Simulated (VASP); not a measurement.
Data:

```yaml
crystal:
  lattice:
    - [2.00249, -3.46841, 0.00000]
    - [2.00249, 3.46841, 0.00000]
    - [0.00000, 0.00000, 5.48371]
  atoms:
    - { symbol: Mn, position: [0.00000, 0.00000, 0.50000], spin: 3.0 }
    - { symbol: Mn, position: [0.00000, 0.00000, 0.00000], spin: 3.0 }
    - { symbol: Sb, position: [0.33333, 0.66667, 0.25000], spin: -0.1 }
    - { symbol: Sb, position: [0.66667, 0.33333, 0.75000], spin: -0.1 }
```

Calculation: PBE GGA with D4 dispersion, VASP's PBE PAW potentials (set 64) (plane waves; VASP 6.6.1). Numerical set-up: 520 eV cut-off, Gaussian smearing of 0.050 eV, potentials Mn_pv Sb.

### Question
Give the spin-up energies of bands 11 to 24 at the high-symmetry points, in eV from the Fermi level.

### Answer

| band | Γ | M | K | A | L | H |
|---|---|---|---|---|---|---|
| 11 | -4.17 | -3.89 | -4.66 | -3.45 | -3.43 | -4.72 |
| 12 | -3.31 | -3.43 | -3.51 | -3.45 | -3.43 | -4.72 |
| 13 | -2.95 | -3.27 | -3.51 | -3.16 | -3.09 | -3.13 |
| 14 | -2.95 | -3.20 | -2.77 | -3.16 | -3.09 | -3.13 |
| 15 | -2.54 | -2.55 | -2.32 | -2.46 | -2.32 | -2.46 |
| 16 | -2.54 | -2.48 | -2.32 | -2.46 | -2.32 | -2.46 |
| 17 | -1.56 | -2.35 | -2.14 | -2.46 | -2.19 | -2.15 |
| 18 | -1.56 | -2.19 | -1.68 | -2.46 | -2.19 | -2.15 |
| 19 | 0.08 | -1.75 | -1.68 | -0.14 | -2.04 | -1.54 |
| 20 | 0.59 | -1.63 | -1.63 | -0.14 | -2.04 | -1.54 |
| 21 | 0.59 | -1.57 | -0.61 | 2.15 | 0.32 | -1.45 |
| 22 | 2.76 | -0.29 | -0.61 | 2.15 | 0.32 | -1.45 |
| 23 | 2.76 | 1.27 | 0.62 | 2.15 | 1.72 | 3.72 |
| 24 | 3.14 | 3.79 | 0.62 | 2.15 | 1.72 | 3.72 |

### Question
Give the spin-down energies of bands 11 to 24 at the high-symmetry points, in eV from the Fermi level.

### Answer

```tsv
band	Γ	M	K	A	L	H
11	-2.95	-3.12	-3.90	-2.01	-2.39	-4.40
12	-1.37	-2.75	-2.69	-2.01	-2.39	-4.40
13	-0.42	-2.46	-2.69	-2.01	-1.82	-1.51
14	-0.42	-2.45	-2.06	-2.01	-1.82	-1.51
15	0.01	-1.54	-0.60	0.22	0.06	0.17
16	0.01	0.19	0.36	0.22	0.06	0.17
17	0.70	0.40	0.36	0.22	0.59	0.41
18	0.70	0.54	0.55	0.22	0.59	0.41
19	1.35	0.75	1.18	0.92	0.62	0.95
20	1.35	1.23	1.18	0.92	0.62	0.95
21	2.69	1.42	1.47	3.28	1.92	1.26
22	3.01	1.92	1.47	3.28	1.92	1.26
23	3.17	3.28	2.38	3.28	3.14	4.59
24	4.18	4.83	2.38	3.28	3.14	4.59
```

It has no gap at this level: it comes out as a metal or semimetal.

The compound is MnSb in the NiAs type structure. It was relaxed first, which changed the volume by -11 %.
